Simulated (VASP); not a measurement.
These are PBE GGA, VASP's PBE PAW potentials (set 64) (plane waves; VASP) values and carry that method's errors.

VASP input:

**KPOINTS**
```
Regular mesh
0
G
  1 1 1
```

### INCAR
```
! general
SYSTEM =MgZn35O36
PREC   =Normal
ENCUT  =400
LREAL  =Auto
LASPH  =.True.
ISYM   =0
NELECT =636.0

! electronic loop
EDIFF  =1E-5
NELM   =100
NELMIN =4
ALGO   =Fast
LMAXMIX=4

! smearing
ISMEAR =0
SIGMA  =0.05

! functional
GGA    =PE

! ions
IBRION =2
NSW    =60
ISIF   =2
EDIFFG =-0.03

! output
LWAVE  =.True.
LCHARG =.False.
```

**POSCAR**
```
MgZn35O36
1
    4.9323206951    -8.5430314022     0.0000000000
    4.9323206951     8.5430314022     0.0000000000
    0.0000000000     0.0000000000    10.5847754187
Zn O Mg
35 36 1
Direct
  0.2222220000   0.1111110000   0.2500000000
  0.1111110000   0.2222220000   0.0000000000
  0.2222220000   0.1111110000   0.7500000000
  0.1111110000   0.2222220000   0.5000000000
  0.2222220000   0.4444440000   0.2500000000
  0.1111110000   0.5555560000   0.0000000000
  0.2222220000   0.4444440000   0.7500000000
  0.1111110000   0.5555560000   0.5000000000
  0.2222220000   0.7777780000   0.2500000000
  0.1111110000   0.8888890000   0.0000000000
  0.2222220000   0.7777780000   0.7500000000
  0.1111110000   0.8888890000   0.5000000000
  0.5555560000   0.1111110000   0.2500000000
  0.4444440000   0.2222220000   0.0000000000
  0.5555560000   0.1111110000   0.7500000000
  0.4444440000   0.2222220000   0.5000000000
  0.5555560000   0.4444440000   0.2500000000
  0.4444440000   0.5555560000   0.0000000000
  0.5555560000   0.4444440000   0.7500000000
  0.5555560000   0.7777780000   0.2500000000
  0.4444440000   0.8888890000   0.0000000000
  0.5555560000   0.7777780000   0.7500000000
  0.4444440000   0.8888890000   0.5000000000
  0.8888890000   0.1111110000   0.2500000000
  0.7777780000   0.2222220000   0.0000000000
  0.8888890000   0.1111110000   0.7500000000
  0.7777780000   0.2222220000   0.5000000000
  0.8888890000   0.4444440000   0.2500000000
  0.7777780000   0.5555560000   0.0000000000
  0.8888890000   0.4444440000   0.7500000000
  0.7777780000   0.5555560000   0.5000000000
  0.8888890000   0.7777780000   0.2500000000
  0.7777780000   0.8888890000   0.0000000000
  0.8888890000   0.7777780000   0.7500000000
  0.7777780000   0.8888890000   0.5000000000
  0.2222220000   0.1111110000   0.4410000000
  0.1111110000   0.2222220000   0.1910000000
  0.2222220000   0.1111110000   0.9410000000
  0.1111110000   0.2222220000   0.6910000000
  0.2230370000   0.4445880000   0.4365480000
  0.1111110000   0.5555560000   0.1910000000
  0.2222220000   0.4444440000   0.9410000000
  0.1111110000   0.5555560000   0.6910000000
  0.2222220000   0.7777780000   0.4410000000
  0.1111110000   0.8888890000   0.1910000000
  0.2222220000   0.7777780000   0.9410000000
  0.1111110000   0.8888890000   0.6910000000
  0.5555560000   0.1111110000   0.4410000000
  0.4444440000   0.2222220000   0.1910000000
  0.5555560000   0.1111110000   0.9410000000
  0.4444440000   0.2222220000   0.6910000000
  0.5520270000   0.4441260000   0.4382520000
  0.4444440000   0.5555560000   0.1910000000
  0.5555560000   0.4444440000   0.9410000000
  0.4470010000   0.5578400000   0.6929260000
  0.5553270000   0.7725700000   0.4416310000
  0.4444440000   0.8888890000   0.1910000000
  0.5555560000   0.7777780000   0.9410000000
  0.4444440000   0.8888890000   0.6910000000
  0.8888890000   0.1111110000   0.4410000000
  0.7777780000   0.2222220000   0.1910000000
  0.8888890000   0.1111110000   0.9410000000
  0.7777780000   0.2222220000   0.6910000000
  0.8888890000   0.4444440000   0.4410000000
  0.7777780000   0.5555560000   0.1910000000
  0.8888890000   0.4444440000   0.9410000000
  0.7777780000   0.5555560000   0.6910000000
  0.8888890000   0.7777780000   0.4410000000
  0.7777780000   0.8888890000   0.1910000000
  0.8888890000   0.7777780000   0.9410000000
  0.7777780000   0.8888890000   0.6910000000
  0.4398020000   0.5552580000   0.4992950000
```

POTCAR, in this order: Zn O Mg (PBE.64 set). Program: vasp_gam.

What VASP printed:

**OSZICAR**
```
       N       E                     dE             d eps       ncg     rms          rms(c)
DAV:   1     0.105423378616E+05    0.10542E+05   -0.24549E+05   764   0.230E+03
DAV:   2     0.235688340159E+04   -0.81855E+04   -0.78244E+04   764   0.663E+02
DAV:   3    -0.346802963583E+02   -0.23916E+04   -0.22326E+04   786   0.283E+02
DAV:   4    -0.368335928313E+03   -0.33366E+03   -0.32581E+03   848   0.114E+02
DAV:   5    -0.380754777365E+03   -0.12419E+02   -0.12326E+02   848   0.218E+01    0.590E+01
RMM:   6    -0.324063392079E+03    0.56691E+02   -0.21349E+02   764   0.226E+01    0.448E+01
RMM:   7    -0.324983484882E+03   -0.92009E+00   -0.34654E+01   764   0.135E+01    0.177E+01
RMM:   8    -0.324610247351E+03    0.37324E+00   -0.52477E+00   764   0.435E+00    0.123E+01
RMM:   9    -0.324608622925E+03    0.16244E-02   -0.20027E+00   764   0.362E+00    0.179E+00
RMM:  10    -0.324578354108E+03    0.30269E-01   -0.46577E-01   783   0.107E+00    0.106E+00
RMM:  11    -0.324580178275E+03   -0.18242E-02   -0.16695E-01   770   0.619E-01    0.357E-01
RMM:  12    -0.324585116406E+03   -0.49381E-02   -0.28855E-02   785   0.310E-01    0.342E-01
RMM:  13    -0.324589063893E+03   -0.39475E-02   -0.10466E-02   769   0.191E-01    0.224E-01
RMM:  14    -0.324588124491E+03    0.93940E-03   -0.57329E-03   780   0.105E-01    0.112E-01
RMM:  15    -0.324588222633E+03   -0.98141E-04   -0.16921E-03   794   0.553E-02    0.485E-02
RMM:  16    -0.324588218282E+03    0.43509E-05   -0.22947E-04   693   0.251E-02    0.277E-02
RMM:  17    -0.324588226787E+03   -0.85054E-05   -0.63015E-05   567   0.143E-02
   1 F= -.32458823E+03 E0= -.32455858E+03  d E =-.324588E+03
       N       E                     dE             d eps       ncg     rms          rms(c)
DAV:   1    -0.324588486108E+03   -0.26783E-03   -0.21170E+01   856   0.846E+00    0.960E-01
RMM:   2    -0.324645453725E+03   -0.56968E-01   -0.61909E-01   764   0.152E+00    0.646E-01
RMM:   3    -0.324649221130E+03   -0.37674E-02   -0.76792E-02   764   0.560E-01    0.330E-01
RMM:   4    -0.324649002985E+03    0.21815E-03   -0.10048E-02   799   0.211E-01    0.268E-01
RMM:   5    -0.324648512636E+03    0.49035E-03   -0.22649E-03   765   0.104E-01    0.138E-01
RMM:   6    -0.324648491749E+03    0.20887E-04   -0.11859E-03   765   0.557E-02    0.690E-02
RMM:   7    -0.324648489831E+03    0.19181E-05   -0.19633E-04   721   0.256E-02    0.380E-02
RMM:   8    -0.324648480938E+03    0.88931E-05   -0.73392E-05   586   0.152E-02
   2 F= -.32464848E+03 E0= -.32461836E+03  d E =-.602542E-01
       N       E                     dE             d eps       ncg     rms          rms(c)
DAV:   1    -0.324646383473E+03    0.21064E-02   -0.25829E+00   848   0.295E+00    0.328E-01
RMM:   2    -0.324653127205E+03   -0.67437E-02   -0.73224E-02   764   0.529E-01    0.225E-01
RMM:   3    -0.324653526814E+03   -0.39961E-03   -0.89615E-03   764   0.194E-01    0.116E-01
RMM:   4    -0.324653492023E+03    0.34790E-04   -0.11018E-03   792   0.723E-02    0.928E-02
RMM:   5    -0.324653433449E+03    0.58575E-04   -0.27115E-04   761   0.362E-02    0.484E-02
RMM:   6    -0.324653430629E+03    0.28194E-05   -0.13387E-04   682   0.191E-02    0.238E-02
RMM:   7    -0.324653430471E+03    0.15809E-06   -0.19576E-05   487   0.876E-03
   3 F= -.32465343E+03 E0= -.32462313E+03  d E =-.652037E-01
       N       E                     dE             d eps       ncg     rms          rms(c)
DAV:   1    -0.324653387246E+03    0.43383E-04   -0.23812E-02   840   0.286E-01    0.306E-02
RMM:   2    -0.324653457024E+03   -0.69778E-04   -0.74351E-04   763   0.537E-02    0.224E-02
RMM:   3    -0.324653461052E+03   -0.40277E-05   -0.90696E-05   654   0.197E-02    0.133E-02
RMM:   4    -0.324653460382E+03    0.67030E-06   -0.12120E-05   450   0.813E-03
   4 F= -.32465346E+03 E0= -.32462314E+03  d E =-.652336E-01
       N       E                     dE             d eps       ncg     rms          rms(c)
DAV:   1    -0.324653675496E+03   -0.21444E-03   -0.23003E+00   792   0.291E+00    0.296E-01
RMM:   2    -0.324658634344E+03   -0.49588E-02   -0.54667E-02   764   0.483E-01    0.186E-01
RMM:   3    -0.324658934580E+03   -0.30024E-03   -0.67591E-03   764   0.176E-01    0.929E-02
RMM:   4    -0.324658911583E+03    0.22997E-04   -0.80367E-04   786   0.628E-02    0.657E-02
RMM:   5    -0.324658888650E+03    0.22933E-04   -0.21040E-04   753   0.321E-02    0.270E-02
RMM:   6    -0.324658892357E+03   -0.37061E-05   -0.64887E-05   613   0.147E-02
   5 F= -.32465889E+03 E0= -.32462829E+03  d E =-.543198E-02
       N       E                     dE             d eps       ncg     rms          rms(c)
DAV:   1    -0.324657481493E+03    0.14072E-02   -0.89008E-01   808   0.181E+00    0.189E-01
RMM:   2    -0.324659425845E+03   -0.19444E-02   -0.21424E-02   764   0.300E-01    0.119E-01
RMM:   3    -0.324659549159E+03   -0.12331E-03   -0.26489E-03   764   0.110E-01    0.580E-02
RMM:   4    -0.324659542995E+03    0.61641E-05   -0.31621E-04   765   0.387E-02    0.414E-02
RMM:   5    -0.324659535446E+03    0.75490E-05   -0.82404E-05   666   0.197E-02
   6 F= -.32465954E+03 E0= -.32462875E+03  d E =-.607506E-02
       N       E                     dE             d eps       ncg     rms          rms(c)
DAV:   1    -0.324659539410E+03    0.35854E-05   -0.13818E-02   844   0.227E-01    0.190E-02
RMM:   2    -0.324659569858E+03   -0.30448E-04   -0.33665E-04   763   0.385E-02    0.123E-02
RMM:   3    -0.324659570984E+03   -0.11257E-05   -0.39972E-05   520   0.140E-02    0.798E-03
RMM:   4    -0.324659570548E+03    0.43592E-06   -0.52571E-06   441   0.652E-03
   7 F= -.32465957E+03 E0= -.32462881E+03  d E =-.611017E-02
       N       E                     dE             d eps       ncg     rms          rms(c)
DAV:   1    -0.324660282269E+03   -0.71129E-03   -0.52172E-01   800   0.135E+00    0.104E-01
RMM:   2    -0.324660874827E+03   -0.59256E-03   -0.64432E-03   764   0.170E-01    0.703E-02
RMM:   3    -0.324660914947E+03   -0.40120E-04   -0.78590E-04   764   0.601E-02    0.364E-02
RMM:   4    -0.324660914120E+03    0.82704E-06   -0.94542E-05   725   0.230E-02
   8 F= -.32466091E+03 E0= -.32463009E+03  d E =-.134357E-02
       N       E                     dE             d eps       ncg     rms          rms(c)
DAV:   1    -0.324660835636E+03    0.79310E-04   -0.42476E-01   800   0.122E+00    0.100E-01
RMM:   2    -0.324661305417E+03   -0.46978E-03   -0.51342E-03   764   0.153E-01    0.703E-02
RMM:   3    -0.324661334769E+03   -0.29352E-04   -0.63211E-04   764   0.551E-02    0.377E-02
RMM:   4    -0.324661335087E+03   -0.31832E-06   -0.91105E-05   746   0.237E-02
   9 F= -.32466134E+03 E0= -.32463045E+03  d E =-.176454E-02
       N       E                     dE             d eps       ncg     rms          rms(c)
DAV:   1    -0.324661205928E+03    0.12884E-03   -0.40243E-01   808   0.119E+00    0.103E-01
RMM:   2    -0.324661930136E+03   -0.72421E-03   -0.78853E-03   764   0.176E-01    0.587E-02
RMM:   3    -0.324661971933E+03   -0.41797E-04   -0.95859E-04   764   0.651E-02    0.325E-02
RMM:   4    -0.324661970198E+03    0.17357E-05   -0.11249E-04   711   0.247E-02    0.244E-02
RMM:   5    -0.324661966544E+03    0.36532E-05   -0.30834E-05   513   0.129E-02
  10 F= -.32466197E+03 E0= -.32463116E+03  d E =-.631457E-03
```

**OUTCAR**
```
------------------------ aborting loop because EDIFF is reached ----------------------------------------
  FORCE on cell =-STRESS in cart. coord.  units (eV):
  Direction    XX          YY          ZZ          XY          YZ          ZX
  --------------------------------------------------------------------------------------
  Total      -39.7361082    -39.2055342    -41.4301304      0.0001951     -0.0021459     -0.0038638
  in kB      -71.3708648    -70.4178897    -74.4135339      0.0003504     -0.0038543     -0.0069398
  external PRESSURE =     -72.0674295 kB  Pullay stress =       0.0000000 kB
  volume of cell :      892.02
      direct lattice vectors                 reciprocal lattice vectors
     4.932320695 -8.543031402  0.000000000     0.101372159 -0.058527234  0.000000000
     4.932320695  8.543031402  0.000000000     0.101372159  0.058527234  0.000000000
     0.000000000  0.000000000 10.584775419     0.000000000  0.000000000  0.094475316
  FREE ENERGIE OF THE ION-ELECTRON SYSTEM (eV)
  ---------------------------------------------------
  free  energy   TOTEN  =      -324.6619665444 eV

  energy  without entropy=     -324.6003452538  energy(sigma->0) =     -324.63115590

 reached required accuracy - stopping structural energy minimisation
```
(Selected blocks of OUTCAR.)

### CONTCAR
```
MgZn35O36
   1.00000000000000
     4.9323206950999996   -8.5430314022000005    0.0000000000000000
     4.9323206950999996    8.5430314022000005    0.0000000000000000
     0.0000000000000000    0.0000000000000000   10.5847754186999996
  Zn              O               Mg
    35    36     1
Direct
     0.2222377702506771    0.1111039406229595    0.2508067358623773
     0.1110234128152428    0.2220794444275055    0.0005129189633108
     0.2223166885024676    0.1112700018490967    0.7503707631469667
     0.1107505915438930    0.2228380137361615    0.4999052136880068
     0.2214879337860416    0.4440790943476794    0.2509294478226751
     0.1110173494139448    0.5556138848094259    0.0004916902177962
     0.2231486462077342    0.4449364243060164    0.7507426627126413
     0.1105480619657367    0.5545287323838221    0.4998963812380968
     0.2222697543424265    0.7777713250650460    0.2508249260739895
     0.1110939934406441    0.8888672470515961    0.0007342430989137
     0.2223611817625191    0.7777286935635337    0.7503894280583119
     0.1110796026362756    0.8887238402122833    0.5006665787146601
     0.5555792038035134    0.1111075163205038    0.2507370985844893
     0.4444537390566687    0.2221948897246447    0.0006457266330112
     0.5553711341917082    0.1110766805430489    0.7504653913815941
     0.4451712200291744    0.2227946081840184    0.5000709696984651
     0.5556993891478682    0.4441056692575138    0.2512670765472585
     0.4445893979258924    0.5556974515961782    0.0009598156414270
     0.5550499219086046    0.4449980997165279    0.7505780974448669
     0.5558736634576947    0.7783012444243158    0.2514109629992285
     0.4444753097588726    0.8888960065109804    0.0008494465662469
     0.5551539922694051    0.7768653370243719    0.7505819595933222
     0.4454615297643587    0.8889201007585154    0.5001351016346000
     0.8888342891131437    0.1110786495735025    0.2507394111526660
     0.7777654520594707    0.2222319340026697    0.0006836335248477
     0.8891442557429879    0.1111779170072374    0.7504215825409927
     0.7777112694051843    0.2221717417637131    0.5007198784681401
     0.8887911348565266    0.4444409158301861    0.2507230488405448
     0.7777860281973485    0.5555372185202548    0.0007387036707927
     0.8889962350882000    0.4446929343551072    0.7503380126454620
     0.7764111360411581    0.5545195296424016    0.4999698397093192
     0.8888502141427205    0.7777262627201816    0.2508135411741819
     0.7777938415121308    0.8889224181924467    0.0008008082336550
     0.8887439300680366    0.7776006190984596    0.7504200873180752
     0.7767632028170961    0.8885889085897464    0.5001948136422638
     0.2221081737650801    0.1110109348521784    0.4403507926907567
     0.1108813834598076    0.2218765747479475    0.1900944854661249
     0.2222118348495486    0.1110009878439800    0.9401376192758749
     0.1113107411720355    0.2224564334250266    0.6902066588165300
     0.2229268057957710    0.4448738876680124    0.4404065292360456
     0.1108742542428748    0.5556981826342545    0.1901095505021363
     0.2222240392532048    0.4444397457829856    0.9404955361675904
     0.1111794219192062    0.5555314396608824    0.6901935174854432
     0.2223088263405064    0.7776601532890641    0.4403407587336592
     0.1110891963264380    0.8888308523465740    0.1903732791149773
     0.2222853536227124    0.7778857589970669    0.9401721550765393
     0.1111457207736928    0.8888882789445961    0.6904803987182060
     0.5556649974709631    0.1110584282235912    0.4401736322128213
     0.4443702156833209    0.2220270807649363    0.1902365239380788
     0.5555938365006798    0.1110827949209385    0.9402181336199039
     0.4444695315959921    0.2224012912142871    0.6902852257494065
     0.5543904229888660    0.4447604762323463    0.4407098841817823
     0.4443911111499428    0.5555832075700006    0.1909078660313167
     0.5555706087831546    0.4444308857754456    0.9403800495023544
     0.4443230102643834    0.5555696202350264    0.6888603800182471
     0.5547228800663425    0.7761643567442633    0.4408613560048164
     0.4444265352280298    0.8889359832964393    0.1903930154121962
     0.5556161757767005    0.7778738092455288    0.9403801929413443
     0.4445023022039790    0.8888671277900162    0.6902923970856819
     0.8884619563928099    0.1108398948264077    0.4401918640214421
     0.7777651851760348    0.2222209835698061    0.1902863724325000
     0.8888193549765425    0.1111001849932758    0.9401712584363822
     0.7778259545208300    0.2222907073940673    0.6904184570624369
     0.8883822177142081    0.4442118893112210    0.4401719953103169
     0.7777772742524350    0.5555964765552576    0.1902837903298787
     0.8888029086460789    0.4443676181055908    0.9400790792507819
     0.7775889220867975    0.5554603416248532    0.6901862691096815
     0.8887821058960020    0.7776038136903716    0.4403393233300176
     0.7778481537143924    0.8889142417342508    0.1903613445739530
     0.8889406886707504    0.7777888216420452    0.9402406313916110
     0.7777894146073543    0.8889319699609182    0.6903763387238804
     0.4437960070871593    0.5551814686548997    0.4999493408021649
```

At this cut-off the stress carries a Pulay error, which pulls relaxed volumes low. The cell is charged, with a uniform compensating background. The supercell is sampled at Γ alone, which is coarse: total energies, pressure and levels can be off, energies of defects by several tenths of an eV.

The cell is a supercell with a defect, built from ZnO (wurtzite): Mg_Zn, charge +2. Mg has the same valence as Zn, so the two missing electrons leave holes at the top of the valence band, spread over partly filled levels, and not in a level of the defect: this is no true +2 state of Mg_Zn. The run is not spin-polarised, so no state with unpaired spins was tried.
